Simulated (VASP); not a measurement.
These are LDA (Ceperley-Alder, Perdew-Zunger), VASP's LDA PAW potentials (set 64) (plane waves; VASP) values and carry that method's errors.

A VASP calculation is set up with these files.

**INCAR**
```
SYSTEM = Sc3TlB
PREC = Accurate
ENCUT = 400
EDIFF = 1E-6
NELM = 100
ALGO = Normal
LREAL = .FALSE.
LASPH = .TRUE.
ISMEAR = 0
SIGMA = 0.1
LMAXMIX = 4
LWAVE = .FALSE.
LCHARG = .FALSE.
ISIF = 2
```

POSCAR:
```
Sc3TlB
1
    4.4097120000     0.0000000000     0.0000000000
    0.0000000000     4.4097120000     0.0000000000
    0.0000000000     0.0000000000     4.4097120000
Tl Sc B
1 3 1
Direct
  0.0000000000   0.0000000000   0.0000000000
  0.0000000000   0.5000000000   0.5000000000
  0.5000000000   0.0000000000   0.5000000000
  0.5000000000   0.5000000000   0.0000000000
  0.5000000000   0.5000000000   0.5000000000
```

File KPOINTS:
```
Automatic mesh
0
Gamma
5 5 5
0 0 0
```

POTCAR, in this order: Tl_d Sc_sv B (LDA.64 set). Program: vasp_std.

Output

OSZICAR:
```
       N       E                     dE             d eps       ncg     rms          rms(c)
DAV:   1     0.821532218432E+03    0.82153E+03   -0.18938E+04   588   0.151E+03
DAV:   2     0.318562875713E+02   -0.78968E+03   -0.78034E+03   860   0.748E+02
DAV:   3    -0.376311457828E+02   -0.69487E+02   -0.67218E+02   966   0.283E+02
DAV:   4    -0.410697571050E+02   -0.34386E+01   -0.31797E+01   936   0.547E+01
DAV:   5    -0.411727120752E+02   -0.10295E+00   -0.10049E+00   928   0.111E+01    0.205E+01
DAV:   6    -0.324295262508E+02    0.87432E+01   -0.50040E+01   841   0.426E+01    0.532E+00
DAV:   7    -0.322709427331E+02    0.15858E+00   -0.11976E+00   904   0.913E+00    0.315E+00
DAV:   8    -0.321885694443E+02    0.82373E-01   -0.19706E-01   833   0.322E+00    0.635E-01
DAV:   9    -0.321847121408E+02    0.38573E-02   -0.35159E-02   912   0.108E+00    0.239E-01
DAV:  10    -0.321840338851E+02    0.67826E-03   -0.81670E-03   923   0.540E-01    0.761E-02
DAV:  11    -0.321839416097E+02    0.92275E-04   -0.89667E-04   936   0.181E-01    0.214E-02
DAV:  12    -0.321839376796E+02    0.39301E-05   -0.55364E-05   912   0.695E-02    0.624E-03
DAV:  13    -0.321839380460E+02   -0.36638E-06   -0.23512E-06   536   0.144E-02
   1 F= -.32183938E+02 E0= -.32171322E+02  d E =-.252316E-01
```

File OUTCAR:
```
------------------------ aborting loop because EDIFF is reached ----------------------------------------
  FORCE on cell =-STRESS in cart. coord.  units (eV):
  Direction    XX          YY          ZZ          XY          YZ          ZX
  --------------------------------------------------------------------------------------
  Total        6.4836568      6.4836568      6.4836568     -0.0000000      0.0000000     -0.0000000
  in kB      121.1434452    121.1434452    121.1434452     -0.0000000      0.0000000     -0.0000000
  external PRESSURE =     121.1434452 kB  Pullay stress =       0.0000000 kB
  volume of cell :       85.75
      direct lattice vectors                 reciprocal lattice vectors
     4.409712000  0.000000000  0.000000000     0.226772179  0.000000000  0.000000000
     0.000000000  4.409712000  0.000000000     0.000000000  0.226772179  0.000000000
     0.000000000  0.000000000  4.409712000     0.000000000  0.000000000  0.226772179
 POSITION                                       TOTAL-FORCE (eV/Angst)
 -----------------------------------------------------------------------------------
      0.00000      0.00000      0.00000         0.000000      0.000000      0.000000
      0.00000      2.20486      2.20486         0.000000      0.000000      0.000000
      2.20486      0.00000      2.20486         0.000000      0.000000      0.000000
      2.20486      2.20486      0.00000         0.000000      0.000000      0.000000
      2.20486      2.20486      2.20486         0.000000      0.000000      0.000000
 -----------------------------------------------------------------------------------
    total drift:                                0.000000      0.000000     -0.000000
  FREE ENERGIE OF THE ION-ELECTRON SYSTEM (eV)
  ---------------------------------------------------
  free  energy   TOTEN  =       -32.1839380460 eV

  energy  without entropy=      -32.1587064794  energy(sigma->0) =      -32.17132226
```
(Selected blocks of OUTCAR.)

OUTCAR:
```
 val. band max:        5.5828618987   @ k =   0.2000   0.2000   0.0000

 cond. band min:       5.6115821693   @ k =   0.2000   0.2000   0.2000


 Fermi energy:         5.6108024025

 k-point     1 :       0.0000    0.0000    0.0000
  band No.  band energies     occupation
      1     -42.1623      2.00000
      2     -42.0410      2.00000
      3     -42.0410      2.00000
      4     -21.3940      2.00000
      5     -21.3940      2.00000
      6     -21.3940      2.00000
      7     -21.1394      2.00000
      8     -21.1394      2.00000
      9     -21.1394      2.00000
     10     -20.8999      2.00000
     11     -20.8999      2.00000
     12     -20.8999      2.00000
     13      -5.1533      2.00000
     14      -5.1533      2.00000
     15      -5.1004      2.00000
     16      -5.1004      2.00000
     17      -5.1004      2.00000
     18      -2.5997      2.00000
     19      -0.3427      2.00000
     20       5.8281      0.00212
     21       5.8281      0.00212
     22       5.8281      0.00212
     23       5.8584      0.00046
     24       5.8584      0.00046
     25       5.9711      0.00000
     26       5.9711      0.00000
     27       5.9711      0.00000
     28       9.0226      0.00000
     29       9.0226      0.00000

 k-point     2 :       0.2000    0.0000    0.0000
  band No.  band energies     occupation
      1     -42.1521      2.00000
      2     -42.0513      2.00000
      3     -42.0409      2.00000
      4     -21.3690      2.00000
      5     -21.3690      2.00000
      6     -21.3572      2.00000
      7     -21.1485      2.00000
      8     -21.1485      2.00000
      9     -21.1434      2.00000
     10     -20.9468      2.00000
     11     -20.9175      2.00000
     12     -20.9175      2.00000
     13      -5.1389      2.00000
     14      -5.1153      2.00000
     15      -5.0974      2.00000
     16      -5.0891      2.00000
     17      -5.0891      2.00000
     18      -2.2645      2.00000
     19      -0.2272      2.00000
...
```

At this cut-off the stress carries a Pulay error, which pulls relaxed volumes low. Unless said otherwise, spin-orbit coupling is left out, though it shifts the bands of the heavy elements here.

The structure comes from a measured Sc3TlB entry of the Crystallography Open Database, whose conditions weren't checked, but its cell was rescaled, so the pressure is not that of the measured cell. The cell was not relaxed at this level. The electron count is odd and the run is not spin-polarised, which forces a metal.
